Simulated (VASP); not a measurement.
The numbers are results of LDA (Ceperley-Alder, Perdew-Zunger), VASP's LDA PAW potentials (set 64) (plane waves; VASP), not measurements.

The input files of a VASP run:

### KPOINTS
```
Automatic mesh
0
Gamma
16 16 16
0 0 0
```

**INCAR**
```
SYSTEM = VN
PREC = Accurate
ENCUT = 620
EDIFF = 1E-6
NELM = 100
ALGO = Normal
LREAL = .FALSE.
LASPH = .TRUE.
ISMEAR = 1
SIGMA = 0.1
LMAXMIX = 4
LWAVE = .FALSE.
LCHARG = .FALSE.
IBRION = 2
ISIF = 3
NSW = 40
EDIFFG = -0.02
PSTRESS = 100
```

### POSCAR
```
VN
1
    0.0000000000     2.0059684944     2.0059684944
    2.0059684944     0.0000000000     2.0059684944
    2.0059684944     2.0059684944    -0.0000000000
V N
1 1
Direct
  0.0000000000   0.0000000000   0.0000000000
  0.5000000000   0.5000000000   0.5000000000
```

POTCAR, in this order: V_sv N (LDA.64 set). Program: vasp_std.

**Question.** What does the run give for the energy per atom (σ→0), pressure, band gap (on the k-mesh)?

**Answer.** 
```json
{
 "energy per atom (σ→0)": "-10.755 eV/atom",
 "band gap (on the k-mesh)": "none (metal, semimetal or under 0.01 eV)",
 "pressure": "9.88 GPa"
}
```

**OSZICAR**
```
...
DAV:   8    -0.215570994738E+02    0.97405E-01   -0.87569E-01  4094   0.146E+01    0.229E+00
DAV:   9    -0.215111902978E+02    0.45909E-01   -0.12199E-01  4552   0.548E+00    0.326E-01
DAV:  10    -0.215108418764E+02    0.34842E-03   -0.67803E-03  3970   0.100E+00    0.261E-01
DAV:  11    -0.215107045698E+02    0.13731E-03   -0.38442E-04  3870   0.267E-01    0.453E-02
DAV:  12    -0.215107085580E+02   -0.39882E-05   -0.51817E-05  3890   0.688E-02    0.533E-02
DAV:  13    -0.215107031766E+02    0.53814E-05   -0.23682E-05  3855   0.538E-02    0.310E-03
DAV:  14    -0.215107031565E+02    0.20092E-07   -0.42140E-07  1910   0.724E-03
   1 F= -.20503095E+02 E0= -.20503100E+02  d E =-.205031E+02
```

The compound is VN in the rock salt structure, which distorts at low temperature. It was relaxed first under an external pressure of 10 GPa. The run is not spin-polarised, so no magnetic state was tried. VASP warned that the highest band is occupied, so more bands are needed.
